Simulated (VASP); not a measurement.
# SrPtAu (P-6m2) in VASP: single point with PBEsol

Aim: the single point of SrPtAu with PBEsol.

Program: VASP 6.6.1. These are calculated values, not measurements. Logs are shortened: lines on timing, memory, paths and dates and some standing lists are left out, and cuts for length are marked.

## (1) The crystal as given

It takes space group P-6m2 (No. 187, hexagonal). The conventional cell has a = 4.595 Å, b = 4.595 Å, c = 4.825 Å, α = 90.00°, β = 90.00°, γ = 120.00°. Around Sr (site symmetry -6m2) lie 6 Au at 3.59 Å and 6 Pt at 3.59 Å. Around Au (site symmetry -6m2) lie 3 Pt at 2.65 Å. Pt (site symmetry -6m2) is surrounded by 3 Au at 2.65 Å.

The cell was built by a generator and needn't be a form met in nature.

## (2) Single point, PBEsol

Input file INCAR:

```
SYSTEM = SrPtAu
ALGO = Normal ; EDIFF = 1E-6
ENCUT = 520 ; GGA = PS
ISIF = 2 ; ISMEAR = 0
LASPH = .True. ; LCHARG = .True.
LELF = .True. ; LREAL = .False.
LVHAR = .True. ; LWAVE = .False.
NBANDS = 22 ; NELM = 80
PREC = Accurate ; SIGMA = 0.1
```

Input file KPOINTS:

```
k-points
0
Gamma
  6 6 4
  0 0 0
```

Input file POSCAR:

```
SrPtAu
1.0
    4.5950900000      0.0000000000      0.0000000000
   -2.2975500000      3.9794700000      0.0000000000
    0.0000000000      0.0000000000      4.8248500000
Sr Au Pt
1 1 1
Direct
    0.0000000000      0.0000000000      0.0000000000
    0.3333333300      0.6666666700      0.5000000000
    0.6666666700      0.3333333300      0.5000000000
```

Potentials or basis: VASP PAW PBE potentials, release 64 (Sr_sv, Au, Pt).

Started as:

```
$ cat potpaw_PBE.64/Sr_sv/POTCAR potpaw_PBE.64/Au/POTCAR potpaw_PBE.64/Pt/POTCAR > POTCAR
$ mpirun -np 1 vasp_std > vasp.out
```

OUTCAR:

```text
SYSTEM = SrPtAu
   EDIFF = 1E-6
   ENCUT = 520
   GGA = PS
   ISIF = 2
   ISMEAR = 0
   LASPH = .True.
   LREAL = .False.
   NELM = 80
   PREC = Accurate

 ion  position               nearest neighbor table
   1  0.000  0.000  0.000-   3 3.59   3 3.59   2 3.59   2 3.59   2 3.59   3 3.59   2 3.59   3 3.59
                             3 3.59   3 3.59   2 3.59   2 3.59
   2  0.333  0.667  0.500-   3 2.65   3 2.65   3 2.65   1 3.59   1 3.59   1 3.59   1 3.59   1 3.59
                             1 3.59
   3  0.667  0.333  0.500-   2 2.65   2 2.65   2 2.65   1 3.59   1 3.59   1 3.59   1 3.59   1 3.59
                             1 3.59

  LATTYP: Found a hexagonal cell.
 ALAT       =     4.5950900000
 C/A-ratio  =     1.0500011969

  Lattice vectors:

 A1 = (   4.5950900000,   0.0000000000,   0.0000000000)
 A2 = (  -2.2975500000,   3.9794700000,   0.0000000000)
 A3 = (   0.0000000000,   0.0000000000,   4.8248500000)

Analysis of symmetry for initial positions (statically):
=====================================================================
 Subroutine PRICEL returns:
 Original cell was already a primitive cell.

 Routine SETGRP: Setting up the symmetry group for a
 hexagonal supercell.

 Subroutine GETGRP returns: Found 12 space group operations
 (whereof 12 operations were pure point group operations)
 out of a pool of 24 trial point group operations.

The static configuration has the point symmetry D_3h.

Analysis of symmetry for dynamics (positions and initial velocities):
=====================================================================
 Subroutine PRICEL returns:
 Original cell was already a primitive cell.

 Routine SETGRP: Setting up the symmetry group for a
 hexagonal supercell.

 Subroutine GETGRP returns: Found 12 space group operations
 (whereof 12 operations were pure point group operations)
 out of a pool of 24 trial point group operations.

The dynamic configuration has the point symmetry D_3h.

 Subroutine INISYM returns: Found 12 space group operations
 (whereof 12 operations are pure point group operations),
 and found     1 'primitive' translations

----------------------------------------------------------------------------------------

                                     Primitive cell

  volume of cell :      88.2273

  direct lattice vectors                    reciprocal lattice vectors
     4.595090000  0.000000000  0.000000000     0.217623594  0.125645146  0.000000000
    -2.297550000  3.979470000  0.000000000     0.000000000  0.251289745  0.000000000
     0.000000000  0.000000000  4.824850000     0.000000000  0.000000000  0.207260329

  length of vectors
     4.595090000  4.595097114  4.824850000     0.251290134  0.251289745  0.207260329

  position of ions in fractional coordinates (direct lattice)
     0.000000000  0.000000000  0.000000000
     0.333333330  0.666666670  0.500000000
     0.666666670  0.333333330  0.500000000

  ion indices of the primitive-cell ions
   primitive index   ion index
                 1           1
                 2           2
                 3           3

----------------------------------------------------------------------------------------

 KPOINTS: k-points

Automatic generation of k-mesh.
 Grid dimensions read from file:
 generate k-points for:    6    6    4

 Generating k-lattice:

  Cartesian coordinates                     Fractional coordinates (reciprocal lattice)
     0.036270599  0.020940858  0.000000000     0.166666667  0.000000000  0.000000000
     0.000000000  0.041881624  0.000000000     0.000000000  0.166666667  0.000000000
     0.000000000  0.000000000  0.051815082     0.000000000  0.000000000  0.250000000

  Length of vectors
     0.041881689  0.041881624  0.051815082

  Shift w.r.t. Gamma in fractional coordinates (k-lattice)
     0.000000000  0.000000000  0.000000000

 Subroutine IBZKPT returns following result:
 ===========================================

 Found     21 irreducible k-points:

 Following reciprocal coordinates:
            Coordinates               Weight
  0.000000  0.000000  0.000000      1.000000
  0.166667  0.000000  0.000000      6.000000
  0.333333  0.000000  0.000000      6.000000
  0.500000  0.000000  0.000000      3.000000
  0.166667  0.166667  0.000000      6.000000
  0.333333  0.166667  0.000000     12.000000
[... 13 lines left out ...]
  0.333333  0.166667  0.500000     12.000000
  0.333333  0.333333  0.500000      2.000000
   k-points           NKPTS =     21   k-points in BZ     NKDIM =     21   number of bands    NBANDS=     22
   number of dos      NEDOS =    301   number of ions     NIONS =      3
   total plane-waves  NPLWV =  46656
   dimension x,y,z NGX =    36 NGY =   36 NGZ =   36
   dimension x,y,z NGXF=    72 NGYF=   72 NGZF=   72
   ions per type =               1   1   1
   NGX,Y,Z   is equivalent  to a cutoff of  13.02, 13.02, 12.40 a.u.
   NGXF,Y,Z  is equivalent  to a cutoff of  26.05, 26.05, 24.81 a.u.
 SYSTEM =  SrPtAu
   PREC   = accura    normal or accurate (medium, high low for compatibility)
   ISTART =      0    job   : 0-new  1-cont  2-samecut
   ICHARG =      2    charge: 1-file 2-atom 10-const
   ISPIN  =      1    spin polarized calculation?
   LNONCOLLINEAR =      F non collinear calculations
   LSORBIT =      F    spin-orbit coupling
   LASPH  =      T    aspherical Exc in radial PAW
   ENCUT  =  520.0 eV  38.22 Ry    6.18 a.u.   8.54  8.54  8.97*2*pi/ulx,y,z
   NELM   =     80;   NELMIN=  2; NELMDL= -5     # of ELM steps
   EDIFF  = 0.1E-05   stopping-criterion for ELM
   LREAL  =      F    real-space projection
   EDIFFG = 0.1E-04   stopping-criterion for IOM
   NSW    =      0    number of steps for IOM
   IBRION =     -1    ionic relax: 0-MD 1-quasi-New 2-CG
   NFREE  =      0    steps in history (QN), initial steepest desc. (CG)
   ISIF   =      2    stress and relaxation
   ISYM   =      2    0-nonsym 1-usesym 2-fastsym
   POTIM  = 0.5000    time-step for ionic-motion
   TEBEG  =    0.0;   TEEND  =   0.0 temperature during run
   PSTRESS=    0.0 pullay stress
   NELECT =      31.0000    total number of electrons
   NUPDOWN=      -1.0000    fix difference up-down
   EMIN   =  10.00;   EMAX   =-10.00  energy-range for DOS
   EFERMI =   0.00;   METHOD = LEGACY
   ISMEAR =     0;   SIGMA  =   0.10  broadening in eV -4-tet -1-fermi 0-gaus
   EFERMI_NEDOS =   21; number of points for ismear=-14 and -15
   IALGO  =     38    algorithm
   IMIX   =      4    mixing-type and parameters
     AMIX     =   0.40;   BMIX     =  1.00
     AMIX_MAG =   1.60;   BMIX_MAG =  1.00
  volume/ion in A,a.u.               =      29.41       198.46
  Fermi-wavevector in a.u.,A,eV,Ry     =   1.155210  2.183031 18.157121  1.334511
  Thomas-Fermi vector in A             =   2.291841
   LORBIT       =      0    0 simple, 1 ext, 2 COOP (PROOUT), +10 PAW based schemes
   GGA     = PS    functional components
   LHFCALC =     F    Hartree Fock is set to
   AEXX    =    0.0000 exact exchange contribution
   IVDW    =     0    specifies the selected vdW correction
   LEPSILON=     F    determine dielectric tensor
   LRPA    =     F    only Hartree local field effects (RPA)
 non-spin polarized calculation
 Gauss-broadening in eV      SIGMA  =   0.10
  energy-cutoff  :      520.00
  volume of cell :       88.23
 maximum number of plane-waves:      2399
 NGX is ok and might be reduce to    36
   NGX = 17   NGY = 17   NGZ = 17

 number of electron      30.9999998 magnetization

 Free energy of the ion-electron system (eV)
  ---------------------------------------------------
  ext. energy  EPLUGINS =         0.00000000
  ---------------------------------------------------
  free energy    TOTEN  =       -13.90802907 eV

  energy without entropy =      -13.88945122  energy(sigma->0) =      -13.89874015

 E-fermi :   3.7775     XC(G=0):  -9.6072

 val. band max:        3.7655530869   @ k =   0.3333   0.1667   0.5000
 cond. band min:       3.8531771105   @ k =   0.3333   0.0000   0.5000
 fundamental gap:      0.0876240236
 Fermi energy:         3.7775332083

 k-point     1 :       0.0000    0.0000    0.0000
  band No.  band energies     occupation
      1     -31.9361      2.00000
      2     -13.9155      2.00000
      3     -13.9155      2.00000
      4     -13.8407      2.00000
      5      -2.7049      2.00000
      6      -0.5000      2.00000
[... 14 lines left out ...]
     21       8.7165      0.00000
     22       9.3368      0.00000

 k-point     2 :       0.1667    0.0000    0.0000
  band No.  band energies     occupation
      1     -31.9352      2.00000
      2     -13.9355      2.00000
      3     -13.9199      2.00000
      4     -13.8390      2.00000
      5      -2.3956      2.00000
      6      -0.5520      2.00000
[... 14 lines left out ...]
     21       9.0703      0.00000
     22       9.3764      0.00000

 k-point     3 :       0.3333    0.0000    0.0000
  band No.  band energies     occupation
      1     -31.9335      2.00000
      2     -13.9747      2.00000
      3     -13.9285      2.00000
      4     -13.8357      2.00000
      5      -1.6227      2.00000
      6      -0.9170      2.00000
[... 14 lines left out ...]
     21       8.7494      0.00000
     22       9.1085      0.00000
[... 401 lines left out ...]
 k-point    20 :       0.3333    0.1667    0.5000
  band No.  band energies     occupation
      1     -31.9319      2.00000
      2     -13.9765      2.00000
      3     -13.9416      2.00000
      4     -13.8645      2.00000
      5      -1.2707      2.00000
      6      -0.9802      2.00000
[... 14 lines left out ...]
     21       9.1912      0.00000
     22       9.3082      0.00000

 k-point    21 :       0.3333    0.3333    0.5000
  band No.  band energies     occupation
      1     -31.9315      2.00000
      2     -13.9650      2.00000
      3     -13.9645      2.00000
      4     -13.8622      2.00000
      5      -1.2654      2.00000
      6      -0.9228      2.00000
[... 14 lines left out ...]
     21       8.9817      0.00000
     22       9.9505      0.00000

------------------------ aborting loop because EDIFF is reached ----------------------------------------

  FORCE on cell =-STRESS in cart. coord.  units (eV):
  Direction    XX          YY          ZZ          XY          YZ          ZX
  --------------------------------------------------------------------------------------
  -------------------------------------------------------------------------------------
  Total       -3.6302929     -3.6303027     -5.7110880      0.0000046     -0.0000000      0.0000000
  in kB      -65.9248546    -65.9250311   -103.7113684      0.0000828     -0.0000000      0.0000000
  external PRESSURE =     -78.5204181 kB  Pullay stress =       0.0000000 kB

 VOLUME and BASIS-vectors are now :
 -----------------------------------------------------------------------------
  energy-cutoff  :      520.00
  volume of cell :       88.23
      direct lattice vectors                 reciprocal lattice vectors
     4.595090000  0.000000000  0.000000000     0.217623594  0.125645146  0.000000000
    -2.297550000  3.979470000  0.000000000     0.000000000  0.251289745  0.000000000
     0.000000000  0.000000000  4.824850000     0.000000000  0.000000000  0.207260329

 POSITION                                       TOTAL-FORCE (eV/Angst)
 -----------------------------------------------------------------------------------
      0.00000      0.00000      0.00000         0.000000     -0.000000      0.000000
     -0.00000      2.65298      2.41242        -0.000000     -0.000000      0.000000
      2.29754      1.32649      2.41242         0.000000      0.000000      0.000000
 -----------------------------------------------------------------------------------
    total drift:                                0.000010      0.000008      0.000000

  FREE ENERGIE OF THE ION-ELECTRON SYSTEM (eV)
  ---------------------------------------------------
  free  energy   TOTEN  =       -13.9080290704 eV

  energy  without entropy=      -13.8894512232  energy(sigma->0) =      -13.89874015
```

It took 54 s on 1 thread of AMD EPYC 7R43 (Zen 3), shared host; peak memory 0.19 GiB.

Results:

```yaml
Free_energy: -13.9080 eV
Pressure: -7.9 GPa
Band_gap_on_the_k_mesh: none (metal or under the smearing width)
```

Stress tensor (GPa, compression positive):
```
 -6.59   0.00   0.00
  0.00  -6.59   0.00
  0.00   0.00 -10.37
```

Caveat: the PAW data sets were made with another functional, which shifts forces and pressure a little.
